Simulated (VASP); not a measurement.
# TeRh (Fm-3m) in VASP: notebook

Runs on TeRh. Level: PBEsol. Tasks: single point.

All numbers are computed with VASP 6.6.1; they aren't measurements. Logs are shortened: lines on timing, memory, paths and dates and some standing lists are left out, and cuts for length are marked.

## Step 1: The cell of the first run

Symmetry: Fm-3m, No. 225, cubic system. Conventional cell: a = 5.320 Å, b = 5.320 Å, c = 5.320 Å, α = 90.00°, β = 90.00°, γ = 90.00°. Rh (site symmetry m-3m) has 6 Te at 2.66 Å within 3.5 Å. Within 3.5 Å of Te (site symmetry m-3m) lie 6 Rh at 2.66 Å.

## Step 2: Single point, PBEsol (18.82 Å³/atom)

Input file INCAR:

```
  ALGO = Normal
  EDIFF = 1E-6
  ENCUT = 520
  GGA = PS
  ISIF = 2
  ISMEAR = 0
  LASPH = T
  LCHARG = T
  LELF = T
  LREAL = F
  LVHAR = T
  LWAVE = F
  NBANDS = 18
  NELM = 100
  PREC = Accurate
  SIGMA = 0.05
```

Input file KPOINTS:

```
k-points
0
Gamma
  10 10 10
```

Input file POSCAR:

```
TeRh
1.0
    0.0000000000      2.6600178903      2.6600178903
    2.6600178903      0.0000000000      2.6600178903
    2.6600178903      2.6600178903      0.0000000000
Rh Te
1 1
Direct
    0.5000000000      0.5000000000      0.5000000000
    0.0000000000      0.0000000000      0.0000000000
```

Potentials or basis: VASP PAW PBE potentials, release 64 (Rh_pv, Te).

Launch:

```bash
cat potpaw_PBE.64/Rh_pv/POTCAR potpaw_PBE.64/Te/POTCAR > POTCAR
mpirun -np 1 vasp_std > vasp.out
```

OUTCAR:

```text
EDIFF = 1E-6
   ENCUT = 520
   GGA = PS
   ISIF = 2
   ISMEAR = 0
   LASPH = T
   LREAL = F
   NELM = 100
   PREC = Accurate

 ion  position               nearest neighbor table
   1  0.500  0.500  0.500-   2 2.66   2 2.66   2 2.66   2 2.66   2 2.66   2 2.66
   2  0.000  0.000  0.000-   1 2.66   1 2.66   1 2.66   1 2.66   1 2.66   1 2.66

  LATTYP: Found a face centered cubic cell.
 ALAT       =     5.3200357806

  Lattice vectors:

 A1 = (   0.0000000000,   2.6600178903,   2.6600178903)
 A2 = (   2.6600178903,   0.0000000000,   2.6600178903)
 A3 = (   2.6600178903,   2.6600178903,   0.0000000000)

Analysis of symmetry for initial positions (statically):
=====================================================================
 Subroutine PRICEL returns:
 Original cell was already a primitive cell.

 Routine SETGRP: Setting up the symmetry group for a
 face centered cubic supercell.

 Subroutine GETGRP returns: Found 48 space group operations
 (whereof 48 operations were pure point group operations)
 out of a pool of 48 trial point group operations.

The static configuration has the point symmetry O_h .

Analysis of symmetry for dynamics (positions and initial velocities):
=====================================================================
 Subroutine PRICEL returns:
 Original cell was already a primitive cell.

 Routine SETGRP: Setting up the symmetry group for a
 face centered cubic supercell.

 Subroutine GETGRP returns: Found 48 space group operations
 (whereof 48 operations were pure point group operations)
 out of a pool of 48 trial point group operations.

The dynamic configuration has the point symmetry O_h .

 Subroutine INISYM returns: Found 48 space group operations
 (whereof 48 operations are pure point group operations),
 and found     1 'primitive' translations

----------------------------------------------------------------------------------------

                                     Primitive cell

  volume of cell :      37.6430

  direct lattice vectors                    reciprocal lattice vectors
     0.000000000  2.660017890  2.660017890    -0.187968661  0.187968661  0.187968661
     2.660017890  0.000000000  2.660017890     0.187968661 -0.187968661  0.187968661
     2.660017890  2.660017890  0.000000000     0.187968661  0.187968661 -0.187968661

  length of vectors
     3.761833377  3.761833377  3.761833377     0.325571270  0.325571270  0.325571270

  position of ions in fractional coordinates (direct lattice)
     0.500000000  0.500000000  0.500000000
     0.000000000  0.000000000  0.000000000

  ion indices of the primitive-cell ions
   primitive index   ion index
                 1           1
                 2           2

----------------------------------------------------------------------------------------

 KPOINTS: k-points

Automatic generation of k-mesh.
 Grid dimensions read from file:
 generate k-points for:   10   10   10

 Generating k-lattice:

  Cartesian coordinates                     Fractional coordinates (reciprocal lattice)
    -0.018796866  0.018796866  0.018796866     0.100000000  0.000000000  0.000000000
     0.018796866 -0.018796866  0.018796866     0.000000000  0.100000000  0.000000000
     0.018796866  0.018796866 -0.018796866     0.000000000  0.000000000  0.100000000

  Length of vectors
     0.032557127  0.032557127  0.032557127

  Shift w.r.t. Gamma in fractional coordinates (k-lattice)
     0.000000000  0.000000000  0.000000000

 Subroutine IBZKPT returns following result:
 ===========================================

 Found     47 irreducible k-points:

 Following reciprocal coordinates:
            Coordinates               Weight
  0.000000  0.000000  0.000000      1.000000
  0.100000  0.000000  0.000000      8.000000
  0.200000  0.000000  0.000000      8.000000
  0.300000  0.000000  0.000000      8.000000
  0.400000  0.000000  0.000000      8.000000
  0.500000  0.000000  0.000000      4.000000
[... 16 lines left out ...]
  0.300000  0.300000  0.000000      6.000000
  0.400000  0.300000  0.000000     24.000000
 [... further k-points ...]
   k-points           NKPTS =     47   k-points in BZ     NKDIM =     47   number of bands    NBANDS=     18
   number of dos      NEDOS =    301   number of ions     NIONS =      2
   total plane-waves  NPLWV =  21952
   dimension x,y,z NGX =    28 NGY =   28 NGZ =   28
   dimension x,y,z NGXF=    56 NGYF=   56 NGZF=   56
   ions per type =               1   1
   NGX,Y,Z   is equivalent  to a cutoff of  12.37, 12.37, 12.37 a.u.
   NGXF,Y,Z  is equivalent  to a cutoff of  24.75, 24.75, 24.75 a.u.
 SYSTEM =  unknown system
   PREC   = accura    normal or accurate (medium, high low for compatibility)
   ISTART =      0    job   : 0-new  1-cont  2-samecut
   ICHARG =      2    charge: 1-file 2-atom 10-const
   ISPIN  =      1    spin polarized calculation?
   LNONCOLLINEAR =      F non collinear calculations
   LSORBIT =      F    spin-orbit coupling
   LASPH  =      T    aspherical Exc in radial PAW
   ENCUT  =  520.0 eV  38.22 Ry    6.18 a.u.   6.99  6.99  6.99*2*pi/ulx,y,z
   NELM   =    100;   NELMIN=  2; NELMDL= -5     # of ELM steps
   EDIFF  = 0.1E-05   stopping-criterion for ELM
   LREAL  =      F    real-space projection
   EDIFFG = 0.1E-04   stopping-criterion for IOM
   NSW    =      0    number of steps for IOM
   IBRION =     -1    ionic relax: 0-MD 1-quasi-New 2-CG
   NFREE  =      0    steps in history (QN), initial steepest desc. (CG)
   ISIF   =      2    stress and relaxation
   ISYM   =      2    0-nonsym 1-usesym 2-fastsym
   POTIM  = 0.5000    time-step for ionic-motion
   TEBEG  =    0.0;   TEEND  =   0.0 temperature during run
   PSTRESS=    0.0 pullay stress
   NELECT =      21.0000    total number of electrons
   NUPDOWN=      -1.0000    fix difference up-down
   EMIN   =  10.00;   EMAX   =-10.00  energy-range for DOS
   EFERMI =   0.00;   METHOD = LEGACY
   ISMEAR =     0;   SIGMA  =   0.05  broadening in eV -4-tet -1-fermi 0-gaus
   EFERMI_NEDOS =   21; number of points for ismear=-14 and -15
   IALGO  =     38    algorithm
   IMIX   =      4    mixing-type and parameters
     AMIX     =   0.40;   BMIX     =  1.00
     AMIX_MAG =   1.60;   BMIX_MAG =  1.00
  volume/ion in A,a.u.               =      18.82       127.01
  Fermi-wavevector in a.u.,A,eV,Ry     =   1.347680  2.546745 24.711455  1.816241
  Thomas-Fermi vector in A             =   2.475411
   LORBIT       =      0    0 simple, 1 ext, 2 COOP (PROOUT), +10 PAW based schemes
   GGA     = PS    functional components
   LHFCALC =     F    Hartree Fock is set to
   AEXX    =    0.0000 exact exchange contribution
   IVDW    =     0    specifies the selected vdW correction
   LEPSILON=     F    determine dielectric tensor
   LRPA    =     F    only Hartree local field effects (RPA)
 non-spin polarized calculation
 Gauss-broadening in eV      SIGMA  =   0.05
  energy-cutoff  :      520.00
  volume of cell :       37.64
 maximum number of plane-waves:      1031
   NGX = 13   NGY = 13   NGZ = 13

 number of electron      21.0000008 magnetization

 Free energy of the ion-electron system (eV)
  ---------------------------------------------------
  ext. energy  EPLUGINS =         0.00000000
  ---------------------------------------------------
  free energy    TOTEN  =       -11.76939313 eV

  energy without entropy =      -11.76617599  energy(sigma->0) =      -11.76778456

 E-fermi :  10.6614     XC(G=0): -12.0585

 val. band max:       10.5550671163   @ k =  -0.4000   0.3000   0.0000
 cond. band min:      10.6632169879   @ k =   0.5000   0.3000   0.1000
 fundamental gap:      0.1081498716
 Fermi energy:        10.6613799968

 k-point     1 :       0.0000    0.0000    0.0000
  band No.  band energies     occupation
      1     -35.1985      2.00000
      2     -35.1985      2.00000
      3     -35.1985      2.00000
      4      -3.4118      2.00000
      5       8.0750      2.00000
      6       8.0750      2.00000
[... 10 lines left out ...]
     17      21.0589      0.00000
     18      22.5943      0.00000

 k-point     2 :       0.1000    0.0000    0.0000
  band No.  band energies     occupation
      1     -35.2005      2.00000
      2     -35.1985      2.00000
      3     -35.1985      2.00000
      4      -3.2703      2.00000
      5       7.7013      2.00000
      6       7.7013      2.00000
[... 10 lines left out ...]
     17      20.7889      0.00000
     18      22.2141      0.00000

 k-point     3 :       0.2000    0.0000    0.0000
  band No.  band energies     occupation
      1     -35.2057      2.00000
      2     -35.1986      2.00000
      3     -35.1986      2.00000
      4      -2.8613      2.00000
      5       6.6119      2.00000
      6       6.9793      2.00000
[... 10 lines left out ...]
     17      20.9648      0.00000
     18      22.2292      0.00000

 k-point     4 :       0.3000    0.0000    0.0000
  band No.  band energies     occupation
      1     -35.2121      2.00000
      2     -35.1986      2.00000
      3     -35.1986      2.00000
      4      -2.2441      2.00000
      5       5.1336      2.00000
      6       6.3658      2.00000
[... 10 lines left out ...]
     17      21.4703      0.00000
     18      22.7044      0.00000

 k-point     5 :       0.4000    0.0000    0.0000
  band No.  band energies     occupation
      1     -35.2173      2.00000
      2     -35.1986      2.00000
      3     -35.1986      2.00000
      4      -1.5785      2.00000
      5       3.8582      2.00000
      6       5.9730      2.00000
[... 10 lines left out ...]
     17      23.4180      0.00000
     18      23.4230      0.00000

 k-point     6 :       0.5000    0.0000    0.0000
  band No.  band energies     occupation
      1     -35.2192      2.00000
      2     -35.1987      2.00000
      3     -35.1987      2.00000
      4      -1.2467      2.00000
      5       3.3125      2.00000
      6       5.8388      2.00000
[... 307 lines left out ...]
 k-point    21 :      -0.3000    0.2000    0.0000
  band No.  band energies     occupation
      1     -35.2137      2.00000
      2     -35.2054      2.00000
      3     -35.1987      2.00000
      4      -1.5571      2.00000
      5       4.3408      2.00000
      6       5.9935      2.00000
[... 10 lines left out ...]
     17      21.7161      0.00000
     18      24.3376      0.00000

 k-point    22 :      -0.2000    0.2000    0.0000
  band No.  band energies     occupation
      1     -35.2103      2.00000
      2     -35.2040      2.00000
      3     -35.1979      2.00000
      4      -2.0925      2.00000
      5       5.0808      2.00000
      6       6.1841      2.00000
[... 10 lines left out ...]
     17      21.2281      0.00000
     18      23.7451      0.00000

 k-point    23 :       0.3000    0.3000    0.0000
  band No.  band energies     occupation
      1     -35.2093      2.00000
      2     -35.2035      2.00000
      3     -35.2035      2.00000
      4      -2.0763      2.00000
      5       4.9386      2.00000
      6       7.3793      2.00000
[... 10 lines left out ...]
     17      22.4961      0.00000
     18      24.9803      0.00000

 k-point    24 :       0.4000    0.3000    0.0000
  band No.  band energies     occupation
      1     -35.2126      2.00000
      2     -35.2046      2.00000
      3     -35.2041      2.00000
      4      -1.7231      2.00000
      5       4.7352      2.00000
      6       6.7794      2.00000
[... 10 lines left out ...]
     17      24.2685      0.00000
     18      25.2187      0.00000

 [... further k-points ...]
[... 5 lines left out ...]
  --------------------------------------------------------------------------------------
  -------------------------------------------------------------------------------------
  Total        1.4374500      1.4374500      1.4374500     -0.0000000      0.0000000     -0.0000000
  in kB       61.1814347     61.1814347     61.1814347     -0.0000000      0.0000000     -0.0000000
  external PRESSURE =      61.1814347 kB  Pullay stress =       0.0000000 kB

 VOLUME and BASIS-vectors are now :
 -----------------------------------------------------------------------------
  energy-cutoff  :      520.00
  volume of cell :       37.64
      direct lattice vectors                 reciprocal lattice vectors
     0.000000000  2.660017890  2.660017890    -0.187968661  0.187968661  0.187968661
     2.660017890  0.000000000  2.660017890     0.187968661 -0.187968661  0.187968661
     2.660017890  2.660017890  0.000000000     0.187968661  0.187968661 -0.187968661

 POSITION                                       TOTAL-FORCE (eV/Angst)
 -----------------------------------------------------------------------------------
      2.66002      2.66002      2.66002         0.000000     -0.000000     -0.000000
      0.00000      0.00000      0.00000        -0.000000      0.000000      0.000000
 -----------------------------------------------------------------------------------
    total drift:                                0.000000      0.000000      0.000000

  FREE ENERGIE OF THE ION-ELECTRON SYSTEM (eV)
  ---------------------------------------------------
  free  energy   TOTEN  =       -11.7693931336 eV

  energy  without entropy=      -11.7661759853  energy(sigma->0) =      -11.76778456
```

Run time: 12 s. Hardware: 1 thread of Intel Xeon 6975P-C (Granite Rapids), shared host; peak memory 0.17 GiB.

Results:

| Item | Value |
| --- | --- |
| Free energy | -11.7694 eV |
| Pressure | 6.1 GPa |
| Band gap on the k mesh | zero (an odd number of electrons rules out a gap without spin polarisation) |

Caveat: the cell is squeezed below the rest volume of this level; the PAW data sets were made with another functional, which shifts forces and pressure a little; spin-orbit coupling is left out, which moves the levels of the heavy elements.

## Step 3: Single point, PBEsol (19.21 Å³/atom)

This run uses another cell than the first one, of 19.21 Å³/atom.

Input file INCAR:

```
PREC = Accurate
ENCUT = 520
EDIFF = 1E-6
ISMEAR = 0
SIGMA = 0.05
LREAL = False
LASPH = True
NELM = 100
ALGO = Normal
ISIF = 2
LWAVE = False
LCHARG = False
GGA = PS
NBANDS = 18
```

Input file KPOINTS:

```
regular mesh
0
Gamma
  10 10 10
```

Input file POSCAR:

```
TeRh
1.0
    0.0000000000      2.6783634210      2.6783634210
    2.6783634210      0.0000000000      2.6783634210
    2.6783634210      2.6783634210      0.0000000000
Rh Te
1 1
Direct
    0.5000000000      0.5000000000      0.5000000000
    0.0000000000      0.0000000000      0.0000000000
```

Potentials or basis: VASP PAW PBE potentials, release 64 (Rh_pv, Te).

Launch:

```bash
cat potpaw_PBE.64/Rh_pv/POTCAR potpaw_PBE.64/Te/POTCAR > POTCAR
mpirun -np 1 vasp_std > vasp.out
```

OUTCAR:

```text
PREC = Accurate
   ENCUT = 520
   EDIFF = 1E-6
   ISMEAR = 0
   LREAL = False
   LASPH = True
   NELM = 100
   ISIF = 2
   GGA = PS

 ion  position               nearest neighbor table
   1  0.500  0.500  0.500-   2 2.68   2 2.68   2 2.68   2 2.68   2 2.68   2 2.68
   2  0.000  0.000  0.000-   1 2.68   1 2.68   1 2.68   1 2.68   1 2.68   1 2.68

  LATTYP: Found a face centered cubic cell.
 ALAT       =     5.3567268420

  Lattice vectors:

 A1 = (   0.0000000000,   2.6783634210,   2.6783634210)
 A2 = (   2.6783634210,   0.0000000000,   2.6783634210)
[... 672 lines left out ...]
      5       4.5302      2.00000
      6       6.5577      2.00000
[... 10 lines left out ...]
     17      23.7308      0.00000
     18      24.8186      0.00000

 [... further k-points ...]
[... 5 lines left out ...]
  --------------------------------------------------------------------------------------
  -------------------------------------------------------------------------------------
  Total        0.6717577      0.6717577      0.6717577     -0.0000000      0.0000000      0.0000000
  in kB       28.0081712     28.0081712     28.0081712     -0.0000000      0.0000000      0.0000000
  external PRESSURE =      28.0081712 kB  Pullay stress =       0.0000000 kB

 VOLUME and BASIS-vectors are now :
 -----------------------------------------------------------------------------
  energy-cutoff  :      520.00
  volume of cell :       38.43
      direct lattice vectors                 reciprocal lattice vectors
     0.000000000  2.678363421  2.678363421    -0.186681164  0.186681164  0.186681164
     2.678363421  0.000000000  2.678363421     0.186681164 -0.186681164  0.186681164
     2.678363421  2.678363421  0.000000000     0.186681164  0.186681164 -0.186681164

 POSITION                                       TOTAL-FORCE (eV/Angst)
 -----------------------------------------------------------------------------------
      2.67836      2.67836      2.67836         0.000000     -0.000000     -0.000000
      0.00000      0.00000      0.00000        -0.000000      0.000000      0.000000
 -----------------------------------------------------------------------------------
    total drift:                                0.000000      0.000000      0.000000

  FREE ENERGIE OF THE ION-ELECTRON SYSTEM (eV)
  ---------------------------------------------------
  free  energy   TOTEN  =       -11.7915310858 eV

  energy  without entropy=      -11.7882432765  energy(sigma->0) =      -11.78988718
```

It took 11 s on 1 thread of Intel Xeon 6975P-C (Granite Rapids), shared host; peak memory 0.17 GiB.

What came out:

- Free energy: -11.7915 eV
- Pressure: 2.8 GPa
- Band gap on the k mesh: zero (an odd number of electrons rules out a gap without spin polarisation)

Caveat: the PAW data sets were made with another functional, which shifts forces and pressure a little; spin-orbit coupling is left out, which moves the levels of the heavy elements.
